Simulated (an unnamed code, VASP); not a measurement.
# ZnCl2 (1T-ZnCl2 monolayer): VASP beside the unnamed code, part 2 of 2

Wanted: the spread between two codes on one cell, functional and k mesh. Of the first pair: The structure shown is the start of the unnamed-code relaxation below; VASP solves that cell, so the two are compared at the walk's first step.

VASP 6.6.1 and the unnamed code.

So far: The structure; the unnamed code: relaxation, PBE; VASP: single point, PBE, start cell, pair 1.

### 3. VASP: single point, PBE, start cell, pair 1 (continued)

Level of this step: PBE; plane waves and PAW (Cl, Zn) (VASP).

Numbers of over 12 decimals in the logs are rounded to 6 here.

From OUTCAR (step 3):

```text
ion  position               nearest neighbor table
   1  0.667  0.333  0.276-   3 2.20   3 2.20   3 2.20
   2  0.333  0.667  0.366-   3 2.20   3 2.20   3 2.20
   3  0.000  0.000  0.321-   1 2.20   1 2.20   1 2.20   2 2.20   2 2.20   2 2.20

  LATTYP: Found a hexagonal cell.
 ALAT       =     3.0643940000
 C/A-ratio  =     9.4712644653

 Subroutine GETGRP returns: Found 12 space group operations
 (whereof  6 operations were pure point group operations)

The static configuration has the point symmetry C_3v.
 The point group associated with its full space group is D_3d.

 Found     19 irreducible k-points:

   k-points           NKPTS =     19   k-points in BZ     NKDIM =     19   number of bands    NBANDS=     19

   dimension x,y,z NGX =    20 NGY =   20 NGZ =  192
   dimension x,y,z NGXF=    40 NGYF=   40 NGZF=  384

   ENCUT  =  400.0 eV  29.40 Ry    5.42 a.u.   5.00  5.00 47.33*2*pi/ulx,y,z

   NELECT =      26.0000    total number of electrons

 k-points in reciprocal lattice and weights: Automatic mesh
   0.00000000  0.00000000  0.00000000       0.007
   0.08333333  0.00000000  0.00000000       0.042
   0.16666667  0.00000000  0.00000000       0.042
   0.25000000  0.00000000  0.00000000       0.042
   0.33333333  0.00000000  0.00000000       0.042
   0.41666667 -0.00000000  0.00000000       0.042
   0.50000000  0.00000000  0.00000000       0.021
   0.08333333  0.08333333  0.00000000       0.042
   0.16666667  0.08333333  0.00000000       0.083
[...]
0.33333333  0.25000000  0.00000000       0.083
   0.33333333  0.33333333  0.00000000       0.014

 dipolmoment           0.000000      0.000000     -0.000007 electrons x Angstroem

 average (electrostatic) potential at core
       1 -99.3856       2 -99.3857       3 -42.5500

 E-fermi :  -1.8905

 k-point     1 :       0.0000    0.0000    0.0000
  band No.  band energies     occupation
    ...
      9      -7.0150      2.00000
     10      -5.2063      2.00000
     11      -5.2063      2.00000
     12      -4.2577      2.00000
     13      -4.2577      2.00000
     14       1.1398      0.00000
     15       1.7052      0.00000
     16       2.0868      0.00000
     17       2.4353      0.00000
     18       2.6751      0.00000
    ...

 k-point     2 :       0.0833    0.0000    0.0000
  band No.  band energies     occupation
    ...
      9      -6.9094      2.00000
     10      -5.6729      2.00000
     11      -5.3387      2.00000
     12      -4.6784      2.00000
     13      -4.3112      2.00000
     14       1.3530      0.00000
     15       1.8337      0.00000
     16       2.2408      0.00000
     17       2.5773      0.00000
     18       2.8555      0.00000
    ...

 k-point     3 :       0.1667    0.0000    0.0000
  band No.  band energies     occupation
    ...
      9      -6.8003      2.00000
     10      -6.5878      2.00000
     11      -5.7015      2.00000
     12      -5.5765      2.00000
     13      -4.4309      2.00000
     14       1.8706      0.00000
     15       2.1953      0.00000
     16       2.6919      0.00000
     17       2.9904      0.00000
     18       3.1791      0.00000
    ...

  Total       14.8031061     14.8031055     10.2279525     -0.0000000     -0.0000000      0.0000000
  in kB      100.4826398    100.4826360     69.4267584     -0.0000000     -0.0000000      0.0000000
  external PRESSURE =      90.1306780 kB  Pullay stress =       0.0000000 kB

  energy-cutoff  :      400.00
  volume of cell :      236.03
      direct lattice vectors                 reciprocal lattice vectors
     3.064394000  0.000000000  0.000000000     0.326328795  0.188406021  0.000000000
    -1.532197000  2.653843000  0.000000000     0.000000000  0.376812042  0.000000000
     0.000000000  0.000000000 29.023686000     0.000000000  0.000000000  0.034454618

 POSITION                                       TOTAL-FORCE (eV/Angst)
 -----------------------------------------------------------------------------------
      1.53220      0.88461      8.00000        -0.000000      0.000000     -3.951782
     -0.00000      1.76923     10.61184         0.000000      0.000000      3.951782
      0.00000      0.00000      9.30592        -0.000000     -0.000000      0.000000
 -----------------------------------------------------------------------------------
    total drift:                                0.000001      0.000001     -0.001795

  FREE ENERGIE OF THE ION-ELECTRON SYSTEM (eV)
  ---------------------------------------------------
  free  energy   TOTEN  =        -5.7342841719 eV

  energy  without entropy=       -5.7342841719  energy(sigma->0) =       -5.73428417

 vacuum level on the upper side and lower side of the slab         2.078         2.078

 total charge
# of ion       s       p       d       tot
------------------------------------------
    1        1.613   3.647   0.000   5.261
    2        1.613   3.647   0.000   5.261
    3        0.528   0.679   9.984  11.191
--------------------------------------------------
tot          3.754   7.974   9.984  21.712

[... 3 further parts left out ...]
```

### 4. Comparison

Known differences besides the potentials themselves: the unnamed code cuts the interaction across the vacuum, VASP repeats the sheet with a dipole correction (LDIPOL); the cutoff is 420 eV in the unnamed code and 400 eV in VASP. Total energies have different zeros and are not compared.

Forces (eV/Å; atoms numbered as in POSCAR):

```
atom       unnamed x, y, z          VASP x, y, z
 Cl1  0.000, 0.000, -3.898  0.000, 0.000, -3.952
 Cl2   0.000, 0.000, 3.898   0.000, 0.000, 3.952
 Zn3   0.000, 0.000, 0.000   0.000, 0.000, 0.000
```

The forces differ by 25 meV/Å r.m.s., which is 1.4 % of the r.m.s. force of 1.863 eV/Å (both taken over all components). Where the cell holds vacuum, a pressure given here is an average over it and none of the material.

### 5. The unnamed code: relaxation, PBE

This run makes the geometry at which the two programs are then compared.

The structure compared here is the end of the unnamed-code relaxation.

This is the run of step 2 again, met here at its other cell.

### 6. VASP: single point, PBE, relaxed cell, pair 2

The same cell, functional, mesh and smearing now go to VASP, with its own data sets.

The input, INCAR:

```
SYSTEM = ZnCl2
PREC = Accurate
ENCUT = 400
EDIFF = 1E-06
NELM = 120
ISMEAR = -1
SIGMA = 0.05
LREAL = .FALSE.
ALGO = Normal
GGA = PE
NBANDS = 19
LORBIT = 11
LWAVE = .FALSE.
LCHARG = .FALSE.
ISIF = 2
LDIPOL = .TRUE.
IDIPOL = 3
DIPOL = 0.5 0.5 0.321
LVHAR = .TRUE.
LASPH = .TRUE.
GGA_COMPAT = .FALSE.
EFERMI = MIDGAP
NELMDL = -8
```

The input, POSCAR:

```
ZnCl2
1.0
    3.6005794047      0.0000000000      0.0000000000
   -1.8002897023      3.1181932328      0.0000000000
    0.0000000000      0.0000000000     29.0236857568
Cl Zn
2 1
Direct
    0.6666666667      0.3333333333      0.2734866302
    0.3333333333      0.6666666667      0.3677773028
    0.0000000000      0.0000000000      0.3206319665
```

The input, KPOINTS:

```
Automatic mesh
0
Gamma
12 12 1
0 0 0
```

PAW data sets: Cl and Zn (PBE family, release 64).

Launch:

```bash
$ mpirun -np 1 vasp_std
```

Log:

```text
[... set-up lines as in an earlier step ...]
 entering main loop
       N       E                     dE             d eps       ncg     rms          rms(c)
DAV:   1     0.179483470805E+03    0.17948E+03   -0.83736E+03   746   0.830E+02
DAV:   2     0.190917768150E+02   -0.16039E+03   -0.15415E+03  1017   0.204E+02
DAV:   3    -0.778891683240E+01   -0.26881E+02   -0.26808E+02   825   0.871E+01
DAV:   4    -0.853634070376E+01   -0.74742E+00   -0.74691E+00  1002   0.179E+01
[...]
DAV:  20    -0.801663220257E+01   -0.85811E-05   -0.94865E-07   802   0.106E-02    0.181E-03
DAV:  21    -0.801663444378E+01   -0.22412E-05   -0.68687E-07   776   0.170E-02    0.737E-04
DAV:  22    -0.801663520457E+01   -0.76079E-06   -0.10690E-07   799   0.270E-03
   1 F= -.80166352E+01 E0= -.80166352E+01  d E =-.139370E-20
```

From OUTCAR (step 6):

```text
  Total       -0.0483385     -0.0483385     -0.0551769     -0.0000000      0.0000000     -0.0000000
  in kB       -0.2376707     -0.2376707     -0.2712937     -0.0000000      0.0000000     -0.0000000
  external PRESSURE =      -0.2488784 kB  Pullay stress =       0.0000000 kB

 POSITION                                       TOTAL-FORCE (eV/Angst)
 -----------------------------------------------------------------------------------
      1.80029      1.03940      7.93759        -0.000000      0.000000     -0.013998
     -0.00000      2.07880     10.67425         0.000000      0.000000      0.013998
      0.00000      0.00000      9.30592        -0.000000      0.000000     -0.000000
 -----------------------------------------------------------------------------------
    total drift:                                0.000000     -0.000000     -0.000418

  FREE ENERGIE OF THE ION-ELECTRON SYSTEM (eV)
  ---------------------------------------------------
  free  energy   TOTEN  =        -8.0166352046 eV

  energy  without entropy=       -8.0166352046  energy(sigma->0) =       -8.01663520

[... 1 part as in an earlier step ...]

[... 2 further parts left out ...]
[key lines of the parts left out:]
E-fermi :  -4.0579
```

### 7. Side by side

The two programs side by side:

```
              quantity  unnamed  VASP  difference
gap on the k mesh (eV)   4.471  4.467      +0.003
```

The largest component of a force difference here is 16 meV/Å. A gap on the mesh is an upper bound, since the band edges may lie between its points. Where the cell holds vacuum, a pressure given here is an average over it and none of the material.

### 8. What came out

```yaml
r_m_s_force_difference_single_point_pbe_start_cell_pair_1: 1.4 % of the r.m.s. force
difference_in_gap_on_the_k_mesh_single_point_pbe_relaxed_cell_pair_2: 0.0033 eV
r_m_s_force_difference_single_point_pbe_relaxed_cell_pair_2: 7.5 meV/Å
```

What this shows: The r.m.s. force difference is 7.5 meV/Å (single point, PBE, relaxed cell, pair 2), within the 12 meV/Å picked in this series as the mark of a large difference. How closely two codes agree says nothing of how well the functional describes the real material.

[Lines on the potential files, build, host, timing and source positions are cut from VASP's logs without a mark.]

[Logs are printed without paths, hosts, clocks, repeated set-up lines and the standing remarks that a program may print on its own settings, such as how far it seeks lower states.]

[Hosts, paths, dates, database ids (printed as entryN), source tags and the programs' standing remarks are cut or masked in the printed files.]

[VASP runs that did not converge can be left out without a line of their own.]
